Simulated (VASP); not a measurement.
Here is the system:

```
CELL_PARAMETERS angstrom
      0.00000     2.19500     2.19500
      2.19500     0.00000     2.19500
      2.19500     2.19500     0.00000
ATOMIC_POSITIONS crystal
  Nb 0.00000 0.00000 0.00000
  N  0.50000 0.50000 0.50000
```

These are PBE GGA, VASP's PBE PAW potentials (set 64) (plane waves; VASP) values and carry that method's errors. Settings: 520 eV cut-off, 13×13×13 Γ-centred mesh, first-order Methfessel-Paxton smearing of 0.30 eV, potentials Nb_sv N.

Problem. Give the stress tensor in GPa (positive for a compressed cell).

Solution. 
```
6.14  0.00  0.00
0.00  6.14  0.00
0.00  0.00  6.14
```
The pressure is its mean diagonal, 6.14 GPa.

The compound is NbN in the rock salt structure, the cubic δ form, which competes with hexagonal ones. The cell was not relaxed at this level. The run is one of a series of settings (SIGMA = 0.3 against the base run), some of them coarse on purpose. VASP warned that the highest band is occupied, so more bands are needed.
